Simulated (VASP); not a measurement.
```
CELL_PARAMETERS angstrom
      2.15044    -3.72467     0.00000
      2.15044     3.72467     0.00000
      0.00000     0.00000     7.01297
ATOMIC_POSITIONS crystal
  Cd 0.66667 0.33333 0.49997
  Cd 0.33333 0.66667 0.99997
  Se 0.66667 0.33333 0.87603
  Se 0.33333 0.66667 0.37603
```

These are PBEsol GGA, VASP's PBE PAW potentials (set 64) (plane waves; VASP) values and carry that method's errors. Numerical set-up: 480 eV cut-off, 6×6×4 Γ-centred mesh, Gaussian smearing of 0.050 eV, potentials Cd Se.

Each row applies one change to this cell, which was relaxed at other settings and keeps the small stress of the first row; at a fixed cut-off the stress holds a Pulay part, so it need not integrate to ΔE exactly. Stress is in GPa, positive when the cell is compressed; gaps are those on the k-mesh, and 0.00 means metallic.

| change | ΔE (meV/atom) | σxx | σyy | σzz | largest shear component, with its sign (GPa) | gap (eV) |
|---|---|---|---|---|---|---|
| none | 0.0 | 0.42 | 0.42 | 0.40 | 0.00 | 0.54 |
| isotropic strain of -1.0 % | 6.7 | 2.16 | 2.16 | 2.13 | 0.00 | 0.61 |
| isotropic strain of -3.0 % | ? | ? | ? | ? | ? | ? |
| isotropic strain of +0.5 % | -0.1 | -0.36 | -0.36 | -0.38 | 0.00 | 0.51 |
| biaxial strain of +3.0 % in the xy plane with the ions relaxed | ? | ? | ? | ? | ? | ? |
| isotropic strain of +4.0 % | 49.2 | -4.40 | -4.40 | -4.41 | 0.00 | 0.30 |

**Question.** Fill in the missing entries.

**Answer.** 
- biaxial strain of +3.0 % in the xy plane with the ions relaxed, ΔE (meV/atom): 13.3
- biaxial strain of +3.0 % in the xy plane with the ions relaxed, σxx: -2.80
- biaxial strain of +3.0 % in the xy plane with the ions relaxed, σyy: -2.80
- biaxial strain of +3.0 % in the xy plane with the ions relaxed, σzz: -1.48
- biaxial strain of +3.0 % in the xy plane with the ions relaxed, largest shear component, with its sign (GPa): 0.00
- biaxial strain of +3.0 % in the xy plane with the ions relaxed, gap (eV): 0.40
- isotropic strain of -3.0 %, ΔE (meV/atom): 49.5
- isotropic strain of -3.0 %, σxx: 6.50
- isotropic strain of -3.0 %, σyy: 6.50
- isotropic strain of -3.0 %, σzz: 6.48
- isotropic strain of -3.0 %, largest shear component, with its sign (GPa): 0.00
- isotropic strain of -3.0 %, gap (eV): 0.74

Failed runs are left out, and for metals the shear rows, which the mesh's noise covers.

The compound is CdSe in the wurtzite structure.
